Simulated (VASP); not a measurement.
Output of a VASP run:

File OUTCAR:
```
 ion  position               nearest neighbor table
   1  0.500  0.500  0.500-   2 2.23   2 2.23   2 2.23   2 2.23   2 2.23   2 2.23
   2  0.000  0.000  0.000-   1 2.23   1 2.23   1 2.23   1 2.23   1 2.23   1 2.23
  LATTYP: Found a face centered cubic cell.
 ALAT       =     4.4524700000
 Subroutine PRICEL returns:
 Original cell was already a primitive cell.
 Subroutine GETGRP returns: Found 48 space group operations
The static configuration has the point symmetry O_h .
The dynamic configuration has the point symmetry O_h .
 Subroutine INISYM returns: Found 48 space group operations
 Subroutine IBZKPT returns following result:
 Found     84 irreducible k-points:

 Following reciprocal coordinates:
            Coordinates               Weight
  0.000000  0.000000  0.000000      1.000000
  0.076923  0.000000  0.000000      8.000000
  0.153846  0.000000  0.000000      8.000000
  0.230769  0.000000  0.000000      8.000000
  0.307692  0.000000  0.000000      8.000000
  0.384615  0.000000  0.000000      8.000000
  0.461538  0.000000  0.000000      8.000000
  0.076923  0.076923  0.000000      6.000000
  0.153846  0.076923  0.000000     24.000000
  0.230769  0.076923  0.000000     24.000000
  0.307692  0.076923  0.000000     24.000000
  0.384615  0.076923  0.000000     24.000000
  0.461538  0.076923  0.000000     24.000000
 -0.461538  0.076923  0.000000     24.000000
 -0.384615  0.076923  0.000000     24.000000
 -0.307692  0.076923  0.000000     24.000000
 -0.230769  0.076923  0.000000     24.000000
 -0.153846  0.076923  0.000000     24.000000
 -0.076923  0.076923  0.000000     12.000000
  0.153846  0.153846  0.000000      6.000000
  0.230769  0.153846  0.000000     24.000000
  0.307692  0.153846  0.000000     24.000000
  0.384615  0.153846  0.000000     24.000000
  0.461538  0.153846  0.000000     24.000000
 -0.461538  0.153846  0.000000     24.000000
 -0.384615  0.153846  0.000000     24.000000
 -0.307692  0.153846  0.000000     24.000000
 -0.230769  0.153846  0.000000     24.000000
 -0.153846  0.153846  0.000000     12.000000
  0.230769  0.230769  0.000000      6.000000
  0.307692  0.230769  0.000000     24.000000
  0.384615  0.230769  0.000000     24.000000
  0.461538  0.230769  0.000000     24.000000
 -0.461538  0.230769  0.000000     24.000000
 -0.384615  0.230769  0.000000     24.000000
 -0.307692  0.230769  0.000000     24.000000
 -0.230769  0.230769  0.000000     12.000000
  0.307692  0.307692  0.000000      6.000000
  0.384615  0.307692  0.000000     24.000000
  0.461538  0.307692  0.000000     24.000000
   k-points           NKPTS =     84   k-points in BZ     NKDIM =     84   number of bands    NBANDS=     13
   number of dos      NEDOS =    301   number of ions     NIONS =      2
   total plane-waves  NPLWV =  13824
   dimension x,y,z NGX =    24 NGY =   24 NGZ =   24
   dimension x,y,z NGXF=    48 NGYF=   48 NGZF=   48
   ions per type =               1   1
   PREC   = accura    normal or accurate (medium, high low for compatibility)
   ISTART =      0    job   : 0-new  1-cont  2-samecut
   ICHARG =      2    charge: 1-file 2-atom 10-const
   ISPIN  =      1    spin polarized calculation?
   LNONCOLLINEAR =      F non collinear calculations
   LSORBIT =      F    spin-orbit coupling
   INIWAV =      1    electr: 0-lowe 1-rand  2-diag
   ENCUT  =  520.0 eV  38.22 Ry    6.18 a.u.   5.85  5.85  5.85*2*pi/ulx,y,z
   NELM   =    100;   NELMIN=  2; NELMDL= -5     # of ELM steps
   EDIFF  = 0.1E-05   stopping-criterion for ELM
   LREAL  =      F    real-space projection
   NLSPLINE    = F    spline interpolate recip. space projectors
   LMAXMIX     =    4 max onsite mixed and CHGCAR
   VOSKOWN=      0    Vosko Wilk Nusair interpolation
   EDIFFG = -.1E-01   stopping-criterion for IOM
   NSW    =     60    number of steps for IOM
   NBLOCK =      1;   KBLOCK =     60    inner block; outer block
   IBRION =      2    ionic relax: 0-MD 1-quasi-New 2-CG
...
```

OSZICAR:
```
...
   1 F= -.36243944E+02 E0= -.36244037E+02  d E =-.362439E+02
       N       E                     dE             d eps       ncg     rms          rms(c)
DAV:   1    -0.370454501358E+02   -0.80151E+00   -0.33849E+01  2224   0.881E+01    0.825E+00
DAV:   2    -0.362487591369E+02    0.79669E+00   -0.22604E+00  2715   0.220E+01    0.278E+00
DAV:   3    -0.361101826587E+02    0.13858E+00   -0.86890E-01  3534   0.114E+01    0.139E+00
DAV:   4    -0.361645710419E+02   -0.54388E-01   -0.60260E-02  2785   0.314E+00    0.879E-01
DAV:   5    -0.361751338315E+02   -0.10563E-01   -0.14978E-02  3588   0.100E+00    0.553E-01
DAV:   6    -0.361820534425E+02   -0.69196E-02   -0.21634E-02  3856   0.138E+00    0.199E-01
DAV:   7    -0.361816731062E+02    0.38034E-03   -0.45941E-03  2607   0.780E-01    0.151E-01
DAV:   8    -0.361818952850E+02   -0.22218E-03   -0.60794E-04  2766   0.296E-01    0.756E-02
DAV:   9    -0.361819028114E+02   -0.75264E-05   -0.51119E-04  3168   0.198E-01    0.158E-02
DAV:  10    -0.361819016259E+02    0.11855E-05   -0.45715E-05  2742   0.843E-02    0.878E-03
DAV:  11    -0.361819039350E+02   -0.23091E-05   -0.28352E-06  2231   0.220E-02    0.625E-03
DAV:  12    -0.361819005520E+02    0.33830E-05   -0.18349E-06  1450   0.161E-02    0.882E-03
DAV:  13    -0.361819042455E+02   -0.36935E-05   -0.91210E-07  1097   0.175E-02    0.196E-03
DAV:  14    -0.361819036143E+02    0.63121E-06   -0.10198E-07  1107   0.581E-03
   2 F= -.36181904E+02 E0= -.36181926E+02  d E =0.620408E-01
       N       E                     dE             d eps       ncg     rms          rms(c)
DAV:   1    -0.366211201602E+02   -0.43922E+00   -0.15438E+01  2384   0.603E+01    0.471E+00
DAV:   2    -0.362851606702E+02    0.33596E+00   -0.12713E+00  3059   0.153E+01    0.202E+00
DAV:   3    -0.362348779775E+02    0.50283E-01   -0.39440E-01  3637   0.746E+00    0.698E-01
DAV:   4    -0.362536333882E+02   -0.18755E-01   -0.28458E-02  2805   0.194E+00    0.394E-01
DAV:   5    -0.362576093389E+02   -0.39760E-02   -0.50752E-03  3593   0.690E-01    0.309E-01
DAV:   6    -0.362610701431E+02   -0.34608E-02   -0.75971E-03  4109   0.780E-01    0.110E-01
DAV:   7    -0.362609194060E+02    0.15074E-03   -0.11055E-03  2973   0.407E-01    0.760E-02
DAV:   8    -0.362609331220E+02   -0.13716E-04   -0.19186E-04  2770   0.147E-01    0.426E-02
DAV:   9    -0.362609447802E+02   -0.11658E-04   -0.94914E-05  3707   0.114E-01    0.473E-03
DAV:  10    -0.362609611237E+02   -0.16343E-04   -0.12248E-05  2982   0.416E-02    0.483E-03
DAV:  11    -0.362609596767E+02    0.14470E-05   -0.15165E-06  1702   0.171E-02    0.440E-03
DAV:  12    -0.362609622195E+02   -0.25429E-05   -0.15448E-06  1386   0.131E-02    0.562E-03
DAV:  13    -0.362609605151E+02    0.17045E-05   -0.63065E-07  1107   0.120E-02    0.210E-03
DAV:  14    -0.362609610245E+02   -0.50947E-06   -0.12835E-07  1107   0.542E-03
   3 F= -.36260961E+02 E0= -.36261031E+02  d E =-.170166E-01
       N       E                     dE             d eps       ncg     rms          rms(c)
DAV:   1    -0.362610008914E+02   -0.40376E-04   -0.13687E-03  2339   0.561E-01    0.467E-02
DAV:   2    -0.362609681797E+02    0.32712E-04   -0.10385E-04  2808   0.142E-01    0.178E-02
DAV:   3    -0.362609637088E+02    0.44709E-05   -0.32499E-05  3978   0.706E-02    0.729E-03
DAV:   4    -0.362609660603E+02   -0.23515E-05   -0.21686E-06  1864   0.171E-02    0.444E-03
DAV:   5    -0.362609669855E+02   -0.92520E-06   -0.32088E-07  1102   0.625E-03
   4 F= -.36260967E+02 E0= -.36261037E+02  d E =-.170226E-01
```

File OUTCAR:
```
------------------------ aborting loop because EDIFF is reached ----------------------------------------
  FORCE on cell =-STRESS in cart. coord.  units (eV):
  Direction    XX          YY          ZZ          XY          YZ          ZX
  --------------------------------------------------------------------------------------
  Total       -0.0035486     -0.0035486     -0.0035486      0.0000000     -0.0000000      0.0000000
  in kB       -0.2650373     -0.2650373     -0.2650373      0.0000000     -0.0000000      0.0000000
  external PRESSURE =      -0.2650373 kB  Pullay stress =       0.0000000 kB
  volume of cell :       21.45
      direct lattice vectors                 reciprocal lattice vectors
     0.000000000  2.205349762  2.205349762    -0.226721407  0.226721407  0.226721407
     2.205349762 -0.000000000  2.205349762     0.226721407 -0.226721407  0.226721407
     2.205349762  2.205349762 -0.000000000     0.226721407  0.226721407 -0.226721407
 POSITION                                       TOTAL-FORCE (eV/Angst)
 -----------------------------------------------------------------------------------
      2.20535      2.20535      2.20535        -0.000000      0.000000     -0.000000
      4.41070      2.20535      2.20535         0.000000     -0.000000      0.000000
 -----------------------------------------------------------------------------------
    total drift:                                0.000000     -0.000000      0.000000
  FREE ENERGIE OF THE ION-ELECTRON SYSTEM (eV)
  ---------------------------------------------------
  free  energy   TOTEN  =       -36.2609669855 eV

  energy  without entropy=      -36.2611757512  energy(sigma->0) =      -36.26103657

 reached required accuracy - stopping structural energy minimisation
```
(Selected blocks of OUTCAR.)

**POSCAR**
```
NbN
1
    0.0000000000     2.2262350000     2.2262350000
    2.2262350000     0.0000000000     2.2262350000
    2.2262350000     2.2262350000     0.0000000000
Nb N
1 1
Direct
  0.5000000000   0.5000000000   0.5000000000
  0.0000000000   0.0000000000   0.0000000000
```

Task: Write an INCAR and KPOINTS that could have produced this output.

Result: One answer among several that fit: the input of the run itself, r2SCAN meta-GGA, plane waves, VASP's PBE PAW potentials (set 64).

File KPOINTS:
```
Automatic mesh
0
Gamma
13 13 13
0 0 0
```

**INCAR**
```
# general
SYSTEM   =  NbN
PREC     =  Accurate
ENCUT    =  520   # plane-wave cut-off (eV)
LREAL    =  F
LASPH    =  T   # aspherical one-centre terms

# electronic loop
EDIFF    =  1E-6
NELM     =  100   # most electronic steps
ALGO     =  Normal   # blocked Davidson
LMAXMIX  =  4   # l cut-off of mixed one-centre charges
LMIXTAU  =  T

# smearing
ISMEAR   =  1   # Methfessel-Paxton
SIGMA    =  0.1   # width (eV)

# functional
METAGGA  =  R2SCAN

# ions
IBRION   =  2
NSW      =  60   # most ionic steps
ISIF     =  3   # ions, shape and volume
EDIFFG   =  -0.01   # ionic stop

# output
LWAVE    =  F
LCHARG   =  F
```

POTCAR, in this order: Nb_sv N (PBE.64 set). Program: vasp_std.

Energy and stress use the plane-wave basis of the starting cell.

The structure comes from a computed database's NbN entry (Fm-3m); how it stands against other phases isn't given here. This run relaxes it. Symmetry was kept, so distortions that lower it aren't found. VASP warned that the highest band is occupied, so more bands are needed.
